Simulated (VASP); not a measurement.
# SbPd3 (P6_3/mmc) in VASP: single point with r2SCAN

Aim: the single point of SbPd3 with r2SCAN.

All numbers are computed with VASP 6.6.1; they aren't measurements. Logs are shortened: lines on timing, memory, paths and dates and some standing lists are left out, and cuts for length are marked.

### 1 The cell of the first run

The structure is hexagonal, space group P6_3/mmc (No. 194). The conventional cell has a = 4.412 Å, b = 4.412 Å, c = 7.964 Å, α = 90.00°, β = 90.00°, γ = 120.00°. Within 3.4 Å of Sb (site symmetry -6m2) lie 11 Pd at 2.55 to 2.89 Å. Pd (site symmetry -6m2) has 3 Sb at 2.55 Å and 6 Pd at 2.89 Å within 3.4 Å. Pd (site symmetry 3m) has 4 Sb at 2.61 to 2.89 Å and 7 Pd at 2.75 to 2.89 Å within 3.4 Å.

### 2 Single point, r2SCAN

POSCAR

```
SbPd3
1.0
    2.2057842625      3.8205304132      0.0000000000
   -2.2057842625      3.8205304132      0.0000000000
    0.0000000000      0.0000000000      7.9641771388
Sb Pd
2 6
Direct
    0.3333333333      0.3333333333      0.2500000000
    0.6666666667      0.6666666667      0.7500000000
    0.0000000000      0.0000000000      0.2500000000
    0.0000000000      0.0000000000      0.7500000000
    0.3333333333      0.3333333333      0.5775031414
    0.6666666667      0.6666666667      0.0775031414
    0.3333333333      0.3333333333      0.9224968586
    0.6666666667      0.6666666667      0.4224968586
```

INCAR.step1

```
SYSTEM = SbPd3
ALGO     = Normal         ! electronic algorithm
EDIFF    = 1E-4           ! SCF threshold, eV
ENCUT    = 520            ! plane-wave cutoff, eV
GGA      = PE             ! functional
ISMEAR   = -1             ! smearing method
LASPH    = .True.         ! aspherical terms in the spheres
LCHARG   = .False.        ! write CHGCAR
LREAL    = .False.        ! projectors in reciprocal space
LWAVE    = .True.         ! write WAVECAR
NBANDS   = 45             ! bands
NELM     = 80             ! most SCF steps
PREC     = Accurate       ! precision mode
SIGMA    = 0.1            ! smearing width, eV
```

INCAR.step2

```
SYSTEM = SbPd3
ALGO     = Normal         ! electronic algorithm
EDIFF    = 1E-7           ! SCF threshold, eV
ENCUT    = 520            ! plane-wave cutoff, eV
ISIF     = 2              ! what is computed and relaxed
ISMEAR   = -1             ! smearing method
ISTART   = 1            
LASPH    = .True.         ! aspherical terms in the spheres
LCHARG   = .False.        ! write CHGCAR
LMIXTAU  = .True.       
LREAL    = .False.        ! projectors in reciprocal space
LWAVE    = .False.        ! write WAVECAR
METAGGA  = R2SCAN         ! meta-GGA
NBANDS   = 45             ! bands
NELM     = 80             ! most SCF steps
PREC     = Accurate       ! precision mode
SIGMA    = 0.1            ! smearing width, eV
```

KPOINTS

```
k-points
0
Gamma
  8 8 4
  0 0 0
```

Potentials or basis: VASP PAW PBE potentials, release 64 (Sb, Pd).

Started as:

```console
$ cat potpaw_PBE.64/Sb/POTCAR potpaw_PBE.64/Pd/POTCAR > POTCAR
$ cp INCAR.step1 INCAR
$ mpirun -np 1 vasp_std > vasp.out
$ cp INCAR.step2 INCAR
$ mpirun -np 1 vasp_std > vasp.out
```

OUTCAR:

```text
SYSTEM = SbPd3
   EDIFF = 1E-7
   ENCUT = 520
   ISIF = 2
   ISMEAR = -1
   ISTART = 1
   LASPH = .True.
   LREAL = .False.
   METAGGA = R2SCAN
   NELM = 80
   PREC = Accurate

 ion  position               nearest neighbor table
   1  0.333  0.333  0.250-   3 2.55   3 2.55   3 2.55   5 2.61   7 2.61   6 2.89   8 2.89   6 2.89
                             8 2.89   6 2.89   8 2.89
   2  0.667  0.667  0.750-   4 2.55   4 2.55   4 2.55   6 2.61   8 2.61   7 2.89   5 2.89   7 2.89
                             5 2.89   7 2.89   5 2.89
   3  0.000  0.000  0.250-   1 2.55   1 2.55   1 2.55   6 2.89   8 2.89   8 2.89   6 2.89   8 2.89
                             6 2.89
   4  0.000  0.000  0.750-   2 2.55   2 2.55   2 2.55   5 2.89   7 2.89   5 2.89   7 2.89   5 2.89
                             7 2.89
   5  0.333  0.333  0.578-   1 2.61   7 2.75   8 2.83   8 2.83   8 2.83   2 2.89   2 2.89   4 2.89
                             4 2.89   4 2.89   2 2.89
   6  0.667  0.667  0.078-   2 2.61   8 2.75   7 2.83   7 2.83   7 2.83   1 2.89   1 2.89   3 2.89
                             3 2.89   3 2.89   1 2.89
   7  0.333  0.333  0.922-   1 2.61   5 2.75   6 2.83   6 2.83   6 2.83   2 2.89   2 2.89   4 2.89
                             4 2.89   4 2.89   2 2.89
   8  0.667  0.667  0.422-   2 2.61   6 2.75   5 2.83   5 2.83   5 2.83   1 2.89   1 2.89   3 2.89
                             3 2.89   3 2.89   1 2.89

  LATTYP: Found a hexagonal cell.
 ALAT       =     4.4115685250
 C/A-ratio  =     1.8052937620

  Lattice vectors:

 A1 = (   2.2057842625,  -3.8205304132,   0.0000000000)
 A2 = (   2.2057842625,   3.8205304132,   0.0000000000)
 A3 = (   0.0000000000,   0.0000000000,   7.9641771388)

Analysis of symmetry for initial positions (statically):
=====================================================================
 Subroutine PRICEL returns:
 Original cell was already a primitive cell.

 Routine SETGRP: Setting up the symmetry group for a
 hexagonal supercell.

 Subroutine GETGRP returns: Found 24 space group operations
 (whereof 12 operations were pure point group operations)
 out of a pool of 24 trial point group operations.

The static configuration has the point symmetry D_3d.
 The point group associated with its full space group is D_6h.

Analysis of symmetry for dynamics (positions and initial velocities):
=====================================================================
 Subroutine PRICEL returns:
 Original cell was already a primitive cell.

 Routine SETGRP: Setting up the symmetry group for a
 hexagonal supercell.

 Subroutine GETGRP returns: Found 24 space group operations
 (whereof 12 operations were pure point group operations)
 out of a pool of 24 trial point group operations.

The dynamic configuration has the point symmetry D_3d.
 The point group associated with its full space group is D_6h.

 Subroutine INISYM returns: Found 24 space group operations
 (whereof 12 operations are pure point group operations),
 and found     1 'primitive' translations

----------------------------------------------------------------------------------------

                                     Primitive cell

  volume of cell :     134.2325

  direct lattice vectors                    reciprocal lattice vectors
     2.205784262  3.820530413  0.000000000     0.226676746  0.130871881  0.000000000
    -2.205784262  3.820530413  0.000000000    -0.226676746  0.130871881  0.000000000
     0.000000000  0.000000000  7.964177139     0.000000000  0.000000000  0.125562250

  length of vectors
     4.411568525  4.411568525  7.964177139     0.261743761  0.261743761  0.125562250

  position of ions in fractional coordinates (direct lattice)
     0.333333333  0.333333333  0.250000000
     0.666666667  0.666666667  0.750000000
     0.000000000  0.000000000  0.250000000
     0.000000000  0.000000000  0.750000000
     0.333333333  0.333333333  0.577503141
     0.666666667  0.666666667  0.077503141
     0.333333333  0.333333333  0.922496859
     0.666666667  0.666666667  0.422496859

  ion indices of the primitive-cell ions
   primitive index   ion index
                 1           1
                 2           2
                 3           3
                 4           4
                 5           5
                 6           6
                 7           7
                 8           8

----------------------------------------------------------------------------------------

 KPOINTS: k-points

Automatic generation of k-mesh.
 Grid dimensions read from file:
 generate k-points for:    8    8    4

 Generating k-lattice:

  Cartesian coordinates                     Fractional coordinates (reciprocal lattice)
     0.028334593  0.016358985  0.000000000     0.125000000  0.000000000  0.000000000
    -0.028334593  0.016358985  0.000000000     0.000000000  0.125000000  0.000000000
     0.000000000  0.000000000  0.031390562     0.000000000  0.000000000  0.250000000

  Length of vectors
     0.032717970  0.032717970  0.031390562

  Shift w.r.t. Gamma in fractional coordinates (k-lattice)
     0.000000000  0.000000000  0.000000000

 Subroutine IBZKPT returns following result:
 ===========================================

 Found     30 irreducible k-points:

 Following reciprocal coordinates:
            Coordinates               Weight
  0.000000  0.000000  0.000000      1.000000
  0.125000  0.000000  0.000000      6.000000
  0.250000  0.000000  0.000000      6.000000
  0.375000  0.000000  0.000000      6.000000
  0.500000  0.000000  0.000000      3.000000
  0.250000  0.125000  0.000000      6.000000
[... 16 lines left out ...]
  0.250000  0.000000  0.500000      6.000000
  0.375000  0.000000  0.500000      6.000000
 [... further k-points ...]
   k-points           NKPTS =     30   k-points in BZ     NKDIM =     30   number of bands    NBANDS=     45
   number of dos      NEDOS =    301   number of ions     NIONS =      8
   total plane-waves  NPLWV =  77760
   dimension x,y,z NGX =    36 NGY =   36 NGZ =   60
   dimension x,y,z NGXF=    72 NGYF=   72 NGZF=  120
   ions per type =               2   6
   NGX,Y,Z   is equivalent  to a cutoff of  13.57, 13.57, 12.52 a.u.
   NGXF,Y,Z  is equivalent  to a cutoff of  27.13, 27.13, 25.05 a.u.
 SYSTEM =  SbPd3
   PREC   = accura    normal or accurate (medium, high low for compatibility)
   ISTART =      1    job   : 0-new  1-cont  2-samecut
   ICHARG =      0    charge: 1-file 2-atom 10-const
   ISPIN  =      1    spin polarized calculation?
   LNONCOLLINEAR =      F non collinear calculations
   LSORBIT =      F    spin-orbit coupling
   LASPH  =      T    aspherical Exc in radial PAW
   ENCUT  =  520.0 eV  38.22 Ry    6.18 a.u.   8.20  8.20 14.81*2*pi/ulx,y,z
   NELM   =     80;   NELMIN=  2; NELMDL=  0     # of ELM steps
   EDIFF  = 0.1E-06   stopping-criterion for ELM
   LREAL  =      F    real-space projection
   EDIFFG = 0.1E-05   stopping-criterion for IOM
   NSW    =      0    number of steps for IOM
   IBRION =     -1    ionic relax: 0-MD 1-quasi-New 2-CG
   NFREE  =      0    steps in history (QN), initial steepest desc. (CG)
   ISIF   =      2    stress and relaxation
   ISYM   =      2    0-nonsym 1-usesym 2-fastsym
   POTIM  = 0.5000    time-step for ionic-motion
   TEBEG  =    0.0;   TEEND  =   0.0 temperature during run
   PSTRESS=    0.0 pullay stress
   NELECT =      70.0000    total number of electrons
   NUPDOWN=      -1.0000    fix difference up-down
   EMIN   =  10.00;   EMAX   =-10.00  energy-range for DOS
   EFERMI =   0.00;   METHOD = LEGACY
   ISMEAR =    -1;   SIGMA  =   0.10  broadening in eV -4-tet -1-fermi 0-gaus
   EFERMI_NEDOS =   21; number of points for ismear=-14 and -15
   IALGO  =     38    algorithm
   IMIX   =      4    mixing-type and parameters
     AMIX     =   0.40;   BMIX     =  1.00
     AMIX_MAG =   1.60;   BMIX_MAG =  1.00
  volume/ion in A,a.u.               =      16.78       113.23
  Fermi-wavevector in a.u.,A,eV,Ry     =   1.317715  2.490121 23.624803  1.736374
  Thomas-Fermi vector in A             =   2.447737
   LORBIT       =      0    0 simple, 1 ext, 2 COOP (PROOUT), +10 PAW based schemes
   METAGGA = R2SCAN    functional components
   LHFCALC =     F    Hartree Fock is set to
   AEXX    =    0.0000 exact exchange contribution
   IVDW    =     0    specifies the selected vdW correction
   LEPSILON=     F    determine dielectric tensor
   LRPA    =     F    only Hartree local field effects (RPA)
 non-spin polarized calculation
  energy-cutoff  :      520.00
  volume of cell :      134.23
 maximum number of plane-waves:      3654
 NGX is ok and might be reduce to    36
   NGX = 17   NGY = 17   NGZ = 29

 number of electron      70.0000009 magnetization

 Free energy of the ion-electron system (eV)
  ---------------------------------------------------
  ext. energy  EPLUGINS =         0.00000000
  ---------------------------------------------------
  free energy    TOTEN  =      -191.89845608 eV

  energy without entropy =     -191.81171620  energy(sigma->0) =     -191.85508614

 E-fermi :  10.1590     XC(G=0): -13.1446

 val. band max:       10.1404707859   @ k =   0.5000   0.0000   0.5000
 cond. band min:      10.2303167846   @ k =   0.5000   0.0000   0.2500
 fundamental gap:      0.0898459987
 Fermi energy:        10.1589850456

 k-point     1 :       0.0000    0.0000    0.0000
  band No.  band energies     occupation
      1      -2.1231      2.00000
      2      -1.3042      2.00000
      3       3.7730      2.00000
      4       3.7730      2.00000
      5       4.0440      2.00000
      6       4.4400      2.00000
[... 37 lines left out ...]
     44      16.4251      0.00000
     45      16.4251      0.00000

 k-point     2 :       0.1250    0.0000    0.0000
  band No.  band energies     occupation
      1      -1.9995      2.00000
      2      -1.2257      2.00000
      3       3.7298      2.00000
      4       3.8813      2.00000
      5       4.0780      2.00000
      6       4.2798      2.00000
[... 37 lines left out ...]
     44      16.1803      0.00000
     45      16.1887      0.00000

 k-point     3 :       0.2500    0.0000    0.0000
  band No.  band energies     occupation
      1      -1.6680      2.00000
      2      -1.0330      2.00000
      3       3.6128      2.00000
      4       3.9996      2.00000
      5       4.1867      2.00000
      6       4.1954      2.00000
[... 37 lines left out ...]
     44      16.5431      0.00000
     45      16.9150      0.00000

 k-point     4 :       0.3750    0.0000    0.0000
  band No.  band energies     occupation
      1      -1.2584      2.00000
      2      -0.8555      2.00000
      3       3.4249      2.00000
      4       3.8980      2.00000
      5       4.3758      2.00000
      6       4.6118      2.00000
[... 901 lines left out ...]
     44      16.1021      0.00000
     45      16.4869      0.00000

 k-point    23 :       0.2500    0.0000    0.5000
  band No.  band energies     occupation
      1      -1.3533      2.00000
      2      -1.3533      2.00000
      3       3.5889      2.00000
      4       3.5889      2.00000
      5       4.4924      2.00000
      6       4.4924      2.00000
[... 37 lines left out ...]
     44      16.9186      0.00000
     45      17.2007      0.00000

 k-point    24 :       0.3750    0.0000    0.5000
  band No.  band energies     occupation
      1      -1.0370      2.00000
      2      -1.0370      2.00000
      3       3.4112      2.00000
      4       3.4112      2.00000
      5       4.6424      2.00000
      6       4.6424      2.00000
[... 37 lines left out ...]
     44      17.1267      0.00000
     45      17.7226      0.00000

 [... further k-points ...]

------------------------ aborting loop because EDIFF is reached ----------------------------------------

  FORCE on cell =-STRESS in cart. coord.  units (eV):
  Direction    XX          YY          ZZ          XY          YZ          ZX
  --------------------------------------------------------------------------------------
  -------------------------------------------------------------------------------------
  Total        4.3868906      4.3868906      4.4576454     -0.0000000     -0.0000000     -0.0000000
  in kB       52.3612230     52.3612230     53.2057413     -0.0000000     -0.0000000     -0.0000000
  external PRESSURE =      52.6427291 kB  Pullay stress =       0.0000000 kB

 VOLUME and BASIS-vectors are now :
 -----------------------------------------------------------------------------
  energy-cutoff  :      520.00
  volume of cell :      134.23
      direct lattice vectors                 reciprocal lattice vectors
     2.205784262  3.820530413  0.000000000     0.226676746  0.130871881  0.000000000
    -2.205784262  3.820530413  0.000000000    -0.226676746  0.130871881  0.000000000
     0.000000000  0.000000000  7.964177139     0.000000000  0.000000000  0.125562250

 POSITION                                       TOTAL-FORCE (eV/Angst)
 -----------------------------------------------------------------------------------
      0.00000      2.54702      1.99104         0.000000      0.000000     -0.000000
      0.00000      5.09404      5.97313        -0.000000     -0.000000     -0.000000
      0.00000      0.00000      1.99104        -0.000000     -0.000000     -0.000000
      0.00000      0.00000      5.97313        -0.000000      0.000000     -0.000000
      0.00000      2.54702      4.59934        -0.000000      0.000000     -0.019801
      0.00000      5.09404      0.61725        -0.000000     -0.000000     -0.019801
      0.00000      2.54702      7.34693        -0.000000     -0.000000      0.019801
      0.00000      5.09404      3.36484        -0.000000     -0.000000      0.019801
 -----------------------------------------------------------------------------------
    total drift:                               -0.000000      0.000000      0.000000

  FREE ENERGIE OF THE ION-ELECTRON SYSTEM (eV)
  ---------------------------------------------------
  free  energy   TOTEN  =      -191.8984560780 eV

  energy  without entropy=     -191.8117161950  energy(sigma->0) =     -191.85508614
```

It took 15 min on 1 thread of AMD EPYC 7R43 (Zen 3), shared host; peak memory 0.33 GiB.

Results:

```
Free energy            : -191.8985 eV
Pressure               : 5.3 GPa
Largest force          : 0.020 eV/Å
Band gap on the k mesh : zero (bands 35 and 36 overlap by 3.57 eV)
```

Forces in eV/Å, atoms in the order of the input:
```
Sb   0.000  0.000  0.000
Sb   0.000  0.000  0.000
Pd   0.000  0.000  0.000
Pd   0.000  0.000  0.000
Pd   0.000  0.000 -0.020
Pd   0.000  0.000 -0.020
Pd   0.000  0.000  0.020
Pd   0.000  0.000  0.020
```

Stress tensor (GPa, compression positive):
```
5.24 0.00 0.00
0.00 5.24 0.00
0.00 0.00 5.32
```

Caveat: the cell stands under pressure; the PAW data sets were made with another functional, which shifts forces and pressure a little; spin-orbit coupling is left out, which moves the levels of the heavy elements.

The gap in the log of VASP goes by the Fermi energy; the results here count the filled bands.